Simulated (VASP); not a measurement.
Level of theory: r2SCAN meta-GGA, VASP's PBE PAW potentials (set 64) (plane waves; VASP 6.6.1).

A VASP calculation is set up with these files.

INCAR:
```
ENCUT = 400   # plane-wave cut-off (eV)
LCHARG = .FALSE.
LORBIT = 11   # lm-projected
ISPIN = 2   # spin-polarised
SIGMA = 0.05
ISMEAR = 0   # Gaussian
PREC = Accurate
LASPH = .TRUE.
SYSTEM = Ni
LMAXMIX = 4
ISIF = 2
NELM = 100
LREAL = .FALSE.   # projection in real space or not
LWAVE = .FALSE.
LMIXTAU = .TRUE.
ALGO = Normal
EDIFF = 1E-6   # SCF stop (eV)
METAGGA = R2SCAN
```

**KPOINTS**
```
kpoints
0
G
  9 9 9
```

POSCAR:
```
Ni
1
   -2.7646566637     2.7646566637     2.7646566637
    2.7646566637    -2.7646566637     2.7646566637
    2.7646566637     2.7646566637    -2.7646566637
Ni
8
Direct
  0.0000000000   0.0000000000   0.0000000000
  0.0000000000   0.0000000000   0.5000000000
  0.0000000000   0.5000000000   0.0000000000
  0.0000000000   0.5000000000   0.5000000000
  0.5000000000   0.0000000000   0.0000000000
  0.5000000000   0.0000000000   0.5000000000
  0.5000000000   0.5000000000   0.0000000000
  0.5000000000   0.5000000000   0.5000000000
```

POTCAR, in this order: Ni (PBE.64 set). Program: vasp_std. The INCAR's MAGMOM line is left out here: it starts every atom at 0.7 μB, with nearest neighbours antiparallel (antiferromagnetic).

The resulting files:

File OSZICAR:
```
       N       E                     dE             d eps       ncg     rms          rms(c)
DAV:   1     0.503147839280E+03    0.50315E+03   -0.30339E+04  6744   0.208E+03
DAV:   2    -0.628788442468E+02   -0.56603E+03   -0.54671E+03  6744   0.420E+02
DAV:   3    -0.111627849084E+03   -0.48749E+02   -0.43902E+02  6936   0.162E+02
DAV:   4    -0.112582662955E+03   -0.95481E+00   -0.94046E+00  7192   0.255E+01
DAV:   5    -0.112609265945E+03   -0.26603E-01   -0.26600E-01  9824   0.293E+00    0.296E+01
DAV:   6    -0.985136766003E+02    0.14096E+02   -0.12836E+02  6832   0.123E+02    0.213E+01
DAV:   7    -0.941814939218E+02    0.43322E+01   -0.21631E+01  6888   0.522E+01    0.576E+00
DAV:   8    -0.942411585352E+02   -0.59665E-01   -0.57037E-01  8880   0.879E+00    0.337E+00
DAV:   9    -0.942401208182E+02    0.10377E-02   -0.15575E-01  7816   0.321E+00    0.149E+00
DAV:  10    -0.942252876525E+02    0.14833E-01   -0.53866E-02  7456   0.240E+00    0.462E-01
DAV:  11    -0.942255058368E+02   -0.21818E-03   -0.78878E-03  7360   0.954E-01    0.232E-01
DAV:  12    -0.942260333554E+02   -0.52752E-03   -0.14550E-03  9736   0.798E-01    0.500E-02
DAV:  13    -0.942261390584E+02   -0.10570E-03   -0.41693E-04  9024   0.227E-01    0.286E-02
DAV:  14    -0.942261460203E+02   -0.69619E-05   -0.37676E-05  7040   0.793E-02    0.181E-02
DAV:  15    -0.942261435681E+02    0.24522E-05   -0.45155E-06  6824   0.179E-02    0.923E-03
DAV:  16    -0.942261378887E+02    0.56794E-05   -0.19483E-06  4088   0.162E-02    0.252E-03
DAV:  17    -0.942261366413E+02    0.12474E-05   -0.38384E-07  3648   0.736E-03    0.783E-04
DAV:  18    -0.942261361627E+02    0.47856E-06   -0.28142E-07  3624   0.391E-03
   1 F= -.94226136E+02 E0= -.94217839E+02  d E =-.165950E-01  mag=    -0.0000
```

File OUTCAR:
```
------------------------ aborting loop because EDIFF is reached ----------------------------------------
  FORCE on cell =-STRESS in cart. coord.  units (eV):
  Direction    XX          YY          ZZ          XY          YZ          ZX
  --------------------------------------------------------------------------------------
  Total       -1.5730734     -1.5730734     -1.5730734      0.0000000     -0.0000000      0.0000000
  in kB      -29.8178248    -29.8178248    -29.8178248      0.0000000     -0.0000000      0.0000000
  external PRESSURE =     -29.8178248 kB  Pullay stress =       0.0000000 kB
  volume of cell :       84.52
      direct lattice vectors                 reciprocal lattice vectors
    -2.764656664  2.764656664  2.764656664     0.000000000  0.180854283  0.180854283
     2.764656664 -2.764656664  2.764656664     0.180854283  0.000000000  0.180854283
     2.764656664  2.764656664 -2.764656664     0.180854283  0.180854283  0.000000000
 POSITION                                       TOTAL-FORCE (eV/Angst)
 -----------------------------------------------------------------------------------
      0.00000      0.00000      0.00000        -0.000000      0.000000     -0.000000
      1.38233      1.38233     -1.38233        -0.000000     -0.000000      0.000000
      1.38233     -1.38233      1.38233         0.000000      0.000000     -0.000000
      2.76466      0.00000      0.00000        -0.000000     -0.000000     -0.000000
     -1.38233      1.38233      1.38233         0.000000      0.000000      0.000000
      0.00000      2.76466      0.00000         0.000000      0.000000     -0.000000
      0.00000      0.00000      2.76466         0.000000     -0.000000     -0.000000
      1.38233      1.38233      1.38233         0.000000     -0.000000      0.000000
 -----------------------------------------------------------------------------------
    total drift:                                0.000000      0.000000      0.000000
  FREE ENERGIE OF THE ION-ELECTRON SYSTEM (eV)
  ---------------------------------------------------
  free  energy   TOTEN  =       -94.2261361627 eV

  energy  without entropy=      -94.2095411501  energy(sigma->0) =      -94.21783866

 total charge

# of ion       s       p       d       tot
------------------------------------------
    1        0.515   0.526   8.363   9.404
    2        0.515   0.526   8.363   9.404
    3        0.515   0.526   8.363   9.404
    4        0.515   0.526   8.363   9.404
    5        0.515   0.526   8.363   9.404
    6        0.515   0.526   8.363   9.404
    7        0.515   0.526   8.363   9.404
    8        0.515   0.526   8.363   9.404
--------------------------------------------------
tot          4.123   4.210  66.901  75.233

 magnetization (x)

# of ion       s       p       d       tot
------------------------------------------
    1        0.000   0.000  -0.000  -0.000
    2       -0.000  -0.000   0.000   0.000
    3       -0.000  -0.000   0.000   0.000
    4        0.000   0.000  -0.000  -0.000
    5       -0.000  -0.000   0.000   0.000
    6        0.000   0.000  -0.000  -0.000
    7        0.000   0.000  -0.000  -0.000
    8       -0.000  -0.000   0.000   0.000
--------------------------------------------------
tot          0.000   0.000   0.000   0.000
```
(Selected blocks of OUTCAR.)

The antiferromagnetic start collapsed to a non-magnetic state. That doesn't make non-magnetic the ground state of bcc Ni: a ferromagnetic start isn't shown here.

The structure comes from a computed database's Ni entry (Im-3m); how it stands against other phases isn't given here. The cell comes from an earlier relaxation and is held fixed here; the pressure of about -30 kB shows that it isn't at equilibrium for this non-magnetic state.
